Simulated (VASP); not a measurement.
```xyz
2
Lattice="2.9500 0.0000 0.0000 0.0000 2.9500 0.0000 0.0000 0.0000 2.9500" Properties=species:S:1:pos:R:3 pbc="T T T"
Zn     1.5950     1.5250     1.4750
Cu     0.0000     0.0000     0.0000
```

All values below come from PBE GGA, VASP's PBE PAW potentials (set 64) (plane waves; VASP 6.6.1). Settings: 400 eV cut-off, 9×9×9 Γ-centred mesh, first-order Methfessel-Paxton smearing of 0.10 eV, potentials Zn Cu.

Problem. The ions are relaxed. Give the cell that the relaxation ends in.

Solution. 
```xyz
2
Lattice="2.9500 0.0000 0.0000 0.0000 2.9500 0.0000 0.0000 0.0000 2.9500" Properties=species:S:1:pos:R:3 pbc="T T T"
Zn     1.5351     1.4994     1.4750
Cu     0.0599     0.0256     0.0000
```
Space group Pm-3m (221), at a tolerance of 0.03 Å.

Problem. How much energy does the relaxation gain?

Solution. The energy (σ→0) changes by -20.5 meV/atom, in 5 ionic steps.

| step | E(σ→0) (eV) | max force (eV/Å) | pressure (GPa) | volume (Å³) |
|---|---|---|---|---|
| 1 | -4.9560 | 0.636 | 2.43 | 25.67 |
| 2 | -4.9856 | 0.332 | 2.03 | 25.67 |
| 3 | -4.9970 | 0.013 | 1.75 | 25.67 |
| 4 | -4.9970 | 0.013 | 1.65 | 25.67 |
| 5 | -4.9970 | 0.005 | 1.70 | 25.67 |

The compound is CuZn in the CsCl type structure. In the starting cell atoms are displaced from their ideal sites. This run relaxes the ions in a fixed cell. Symmetry was kept, so distortions that lower it aren't found. The electron count is odd and the run is not spin-polarised, which forces a metal.
